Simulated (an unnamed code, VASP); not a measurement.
# Cross-check of BiB between VASP and the unnamed code, part 2 of 2

One calculation is typed for both programs; each brings its own data sets. How far apart do they land? The cell is generated by rule, not measured, and may not be a known phase. The cell is taken from a series of runs on this material, whose earlier steps may have relaxed, scaled, displaced or heated it; both programs get it as it stands.

VASP 6.6.1 and the unnamed code.

So far: Starting point; VASP: relaxation of cell and atoms, r2SCAN, pair 1; the unnamed code: relaxation of cell and atoms, r2SCAN, pair 1; Differences.

**5. VASP: relaxation of cell and atoms, r2SCAN, pair 2**

Level of this step: r2SCAN; plane waves and PAW (B, Bi_d); invented cell (VASP).

The relaxed volume is the usual yardstick between codes: in a stiff, nearly cubic crystal its relative difference is about their pressure difference at one cell divided by the bulk modulus. This pair takes another cell of the material, with 4 atoms against 2 for the pair before.

File INCAR:

```
SYSTEM = BiB
PREC = Accurate
ENCUT = 550
EDIFF = 1E-07
NELM = 120
ISMEAR = 1
SIGMA = 0.2
LREAL = .FALSE.
ALGO = Normal
METAGGA = R2SCAN
LASPH = .TRUE.
NBANDS = 24
LORBIT = 11
LWAVE = .FALSE.
LCHARG = .FALSE.
ISIF = 3
IBRION = 2
NSW = 80
EDIFFG = -0.005
GGA_COMPAT = .FALSE.
NELMIN = 4
LMIXTAU = .TRUE.
KPAR = 2
```

File POSCAR:

```
BiB
1.0
    5.0396400000      0.0000000000      0.0000000000
    0.0000000000      5.0396400000      0.0000000000
    0.0000000000      0.0000000000      3.2042710000
B Bi
2 2
Direct
    0.0000000000      0.5000000000      0.5985938767
    0.5000000000      0.0000000000      0.4014061233
    0.0000000000      0.0000000000      0.5000001560
    0.5000000000      0.5000000000      0.5000001560
```

File KPOINTS:

```
Automatic mesh
0
Gamma
8 8 14
0 0 0
```

Potentials, in the order of the species: B and Bi_d (PBE family, release 64).

Command:

```console
> mpirun -np 2 vasp_std
```

Numbers of over 12 decimals in the logs are rounded to 6 here.

What it wrote:

```text
[banner, memory and clock lines left out]
running    2 mpi-ranks, on    1 nodes
[...]
[... a notice as in an earlier step ...]

 LDA part: xc-table for (None), standard interpolation
 POSCAR, INCAR and KPOINTS ok, starting setup
[...]
entering main loop
       N       E                     dE             d eps       ncg     rms          rms(c)
DAV:   1     0.242914095161E+03    0.24291E+03   -0.19859E+04  5760   0.187E+03
DAV:   2    -0.102463249613E+03   -0.34538E+03   -0.33895E+03  5904   0.480E+02
DAV:   3    -0.132836097709E+03   -0.30373E+02   -0.29948E+02  7400   0.152E+02
DAV:   4    -0.133867247983E+03   -0.10312E+01   -0.10288E+01  7384   0.300E+01
[...]
DAV:  16    -0.125547207798E+03   -0.10472E-03   -0.16545E-04  5976   0.987E-02    0.396E-03
DAV:  17    -0.125547229097E+03   -0.21299E-04   -0.23652E-05  6424   0.389E-02    0.907E-04
DAV:  18    -0.125547229107E+03   -0.96388E-08   -0.85413E-07  6304   0.740E-03
   1 F= -.12554723E+03 E0= -.12554527E+03  d E =-.125547E+03
[... from here on, the cycles between the ionic steps are left out ...]
   2 F= -.12555009E+03 E0= -.12554813E+03  d E =-.285857E-02
   3 F= -.12555030E+03 E0= -.12554849E+03  d E =-.307249E-02
   4 F= -.12555137E+03 E0= -.12555000E+03  d E =-.106410E-02
   5 F= -.12555141E+03 E0= -.12555011E+03  d E =-.110464E-02
   6 F= -.12555141E+03 E0= -.12555012E+03  d E =-.110484E-02
   7 F= -.12555140E+03 E0= -.12555007E+03  d E =0.246146E-05
 trial-energy change:    0.000002  1 .order   -0.000013   -0.000037    0.000010
 step:   0.8737(harm=  0.8737)  dis= 0.00016  next Energy=  -125.551421 (dE=-0.144E-04)
 reached required accuracy - stopping structural energy minimisation
```

From OUTCAR (step 5):

```text
  Total        0.0112495      0.0112495     -0.0007343      0.0000000     -0.0000000      0.0000000
  in kB        0.2220423      0.2220423     -0.0144940      0.0000000     -0.0000000      0.0000000
  external PRESSURE =       0.1431969 kB  Pullay stress =       0.0000000 kB

 POSITION                                       TOTAL-FORCE (eV/Angst)
 -----------------------------------------------------------------------------------
      0.00000      2.53223      1.89544        -0.000000      0.000000     -0.001721
      2.53223     -0.00000      1.26934         0.000000     -0.000000      0.001721
      0.00000      5.06446      1.58239        -0.000000      0.000000      0.000000
      2.53223      2.53223      1.58239        -0.000000     -0.000000      0.000000
 -----------------------------------------------------------------------------------
    total drift:                               -0.000000     -0.000000     -0.000921

  FREE ENERGIE OF THE ION-ELECTRON SYSTEM (eV)
  ---------------------------------------------------
  free  energy   TOTEN  =      -125.5514039748 eV

  energy  without entropy=     -125.5473949214  energy(sigma->0) =     -125.55006762

[... 1 part as in an earlier step ...]

[... 3 further parts left out ...]
[key lines of the parts left out:]
E-fermi :   6.8977
```

**6. The unnamed code: relaxation of cell and atoms, r2SCAN, pair 2**

The same cell, functional, mesh and smearing now go to the unnamed code, which takes its cutoff from its data sets.

The cell is taken from a series of runs on this material, whose earlier steps may have relaxed, scaled, displaced or heated it; both programs get it as it stands.

File input.yaml:

```yaml
crystal:
  lattice:
    - [5.0396396139, 0.0, 0.0]
    - [0.0, 5.0396396139, 0.0]
    - [0.0, 0.0, 3.2042713207]
  atoms:
    - { symbol: B, position: [0.0, 0.5, 0.5985937905] }
    - { symbol: B, position: [0.5, 0.0, 0.4014062095] }
    - { symbol: Bi, position: [0.0, 0.0, 0.5] }
    - { symbol: Bi, position: [0.5, 0.5, 0.5] }
kpoints:
  mp_grid: { grid: [8, 8, 14] }
hamiltonian:
  xc: r2scan
scf:
  occupations: { method: methfessel_paxton, width: 0.2 }
output:
  forces: true
  stress: true
  eigenvalues: true
relax:
  adjacent_minimum: "off"
  f_tol: 0.001
  max_steps: 60
  cell: { stress_tol: 0.01 }
```

Command:

```console
> dft run input.yaml --threads 4 --pin off --max-ram 7168MiB --backend cpu --events-out ev --progress --plain --runs-dir out
```

What it wrote:

```text
[...]
Crystal: 4 atoms, lattice volume = 81.382 Å³
Basis set: ecut = 500 eV, 2047 PW (Γ), exchange–correlation on 160×160×96 points (64 copies of the dense FFT grid, shifted against one another)
Bands: 22, of which v1, the nominal top of the filled ones, is band 18 counted from 1 (17 counted from 0)
Symmetry: 16 space group operations
[...]
k-points: 120 of 896
[...]
--- Relaxed structure (5 steps of the walk, 5 accepted, 1 SCFs on fresh bases) ---
[...]
cell:  # Å, volume = 81.1038 Å³
    - [5.061611, 0, 0.0]
    - [0, 5.061611, 0.0]
    - [0.0, 0.0, 3.165658]
  atoms:
    - { symbol: B, position: [0, 0.5, 0.601085] }
    - { symbol: B, position: [0.5, 0, 0.398915] }
    - { symbol: Bi, position: [0, 0.0, 0.5] }
    - { symbol: Bi, position: [0.5, 0.5, 0.5] }
[key lines of the parts left out:]
SCF converged after 6 iterations
Free energy (F): -25129.097241 eV
Fermi energy:    10.408329 eV
P = ⅓ Tr σ = -0.0019 GPa (-0.019 kbar)
```

Run time: 43 s. Hardware: 4 threads of Arm Neoverse V1, shared host; peak memory 0.73 GiB.

**7. Comparison**

Compared:

```csv
quantity,unnamed code,VASP,difference
volume (Å³),81.10,81.17,-0.08 %
"edge a after relaxation, in the typed setting (Å)",5.062,5.064,-0.06 %
"edge c after relaxation, in the typed setting (Å)",3.166,3.165,+0.03 %
```

**8. What came out**

```json
{"difference in volume (relaxation of cell and atoms, r2SCAN, pair 1)": "-0.11 %", "difference in volume (relaxation of cell and atoms, r2SCAN, pair 2)": "-0.085 %"}
```

In words: The difference in volume is -0.11 % (relaxation of cell and atoms, r2SCAN, pair 1), within the 1.2 % picked in this series as the mark of a large difference, as far as the stopping tolerances let one tell. How closely two codes agree says nothing of how well the functional describes the real material.

[Lines on the potential files, build, host, timing and source positions are cut from VASP's logs without a mark.]

[Logs are printed without paths, hosts, clocks, repeated set-up lines and the standing remarks that a program may print on its own settings, such as how far it seeks lower states.]

[Hosts, paths, dates, database ids (printed as entryN), source tags and the programs' standing remarks are cut or masked in the printed files.]

[VASP runs that did not converge can be left out without a line of their own.]
